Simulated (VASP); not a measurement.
Method: RPBE GGA, VASP's PBE PAW potentials (set 64) (plane waves; VASP).

VASP ran on this input.

INCAR:
```
# general
SYSTEM  = PtAl2
PREC    = Accurate
ENCUT   = 520
LREAL   = .False.   # projection in real space or not
LASPH   = .True.   # aspherical one-centre terms
ICHARG  = 11

# electronic loop
EDIFF   = 1E-7   # SCF stop (eV)
NELM    = 100   # most electronic steps
ALGO    = Normal
LMAXMIX = 6

# smearing
ISMEAR  = 0   # Gaussian
SIGMA   = 0.05

# functional
GGA     = RP   # RPBE

# output
LWAVE   = .False.
LCHARG  = .False.
LORBIT  = 11   # lm-projected
```

File POSCAR:
```
PtAl2
1
    0.0000000000     2.9874444691     2.9874444691
    2.9874444691     0.0000000000     2.9874444691
    2.9874444691     2.9874444691     0.0000000000
Al Pt
2 1
Direct
  0.2500000000   0.2500000000   0.2500000000
  0.7500000000   0.7500000000   0.7500000000
  0.0000000000   0.0000000000   0.0000000000
```

KPOINTS:
```
k-points along high-symmetry lines
15
Line-mode
Reciprocal
  0.000000   0.000000   0.000000 ! GAMMA
  0.500000   0.000000   0.500000 ! X

  0.500000   0.000000   0.500000 ! X
  0.625000   0.250000   0.625000 ! U

  0.375000   0.375000   0.750000 ! K
  0.000000   0.000000   0.000000 ! GAMMA

  0.000000   0.000000   0.000000 ! GAMMA
  0.500000   0.500000   0.500000 ! L

  0.500000   0.500000   0.500000 ! L
  0.500000   0.250000   0.750000 ! W

  0.500000   0.250000   0.750000 ! W
  0.500000   0.000000   0.500000 ! X
```

POTCAR, in this order: Al Pt (PBE.64 set). Program: vasp_std. Read from the step before: CHGCAR.

The run wrote:

**OSZICAR**
```
       N       E                     dE             d eps       ncg     rms          rms(c)
DAV:   1     0.543721824985E+02    0.54372E+02   -0.67849E+03  2184   0.113E+03
DAV:   2    -0.136664512455E+02   -0.68039E+02   -0.60539E+02  2564   0.185E+02
DAV:   3    -0.155297911946E+02   -0.18633E+01   -0.18452E+01  2756   0.309E+01
DAV:   4    -0.155467894741E+02   -0.16998E-01   -0.16993E-01  2596   0.340E+00
DAV:   5    -0.155470969609E+02   -0.30749E-03   -0.30747E-03  2760   0.480E-01
DAV:   6    -0.155471048800E+02   -0.79191E-05   -0.79195E-05  2588   0.749E-02
DAV:   7    -0.155471051318E+02   -0.25179E-06   -0.25185E-06  2792   0.137E-02
DAV:   8    -0.155471051397E+02   -0.78513E-08   -0.73161E-08  2028   0.244E-03
   1 F= -.15547105E+02 E0= -.15546415E+02  d E =-.138046E-02
```

OUTCAR:
```
 val. band max:        8.0797827070   @ k =   0.5000   0.4464   0.5536

 cond. band min:       8.1224207156   @ k =   0.2500   0.0000   0.2500



 k-point     1 :       0.0000    0.0000    0.0000
  band No.  band energies     occupation
      1      -2.3762      2.00000
      2       2.7231      2.00000
      3       2.7231      2.00000
      4       2.7231      2.00000
      5       4.0354      2.00000
      6       4.0354      2.00000
      7      10.4351      0.00000
      8      11.3967      0.00000
      9      11.3967      0.00000
     10      11.3967      0.00000
     11      12.8460      0.00000
     12      12.8460      0.00000

 k-point     2 :       0.0357    0.0000    0.0357
  band No.  band energies     occupation
      1      -2.3533      2.00000
      2       2.7078      2.00000
      3       2.7316      2.00000
      4       2.7316      2.00000
      5       4.0239      2.00000
      6       4.0408      2.00000
      7      10.4369      0.00000
      8      11.1655      0.00000
      9      11.1655      0.00000
     10      11.2758      0.00000
     11      12.8954      0.00000
     12      13.0915      0.00000

 k-point     3 :       0.0714    0.0000    0.0714
  band No.  band energies     occupation
      1      -2.2845      2.00000
      2       2.6629      2.00000
      3       2.7569      2.00000
      4       2.7569      2.00000
      5       3.9898      2.00000
      6       4.0569      2.00000
      7      10.4422      0.00000
      8      10.6924      0.00000
      9      10.6924      0.00000
     10      10.9379      0.00000
     11      13.0354      0.00000
     12      13.2262      0.00000

 k-point     4 :       0.1071    0.0000    0.1071
  band No.  band energies     occupation
      1      -2.1703      2.00000
      2       2.5923      2.00000
      3       2.7992      2.00000
      4       2.7992      2.00000
      5       3.9342      2.00000
      6       4.0831      2.00000
      7      10.1623      0.00000
...
```

The density is held fixed in this step, so its total energy and stress have no physical meaning. Unless said otherwise, spin-orbit coupling is left out, though it shifts the bands of the heavy elements here.

The compound is PtAl2 in the fluorite structure. It was relaxed first. It is a metal: the "val. band max" and "cond. band min" in the output are only the sampled levels next to the Fermi level, and the space between them is no band gap.
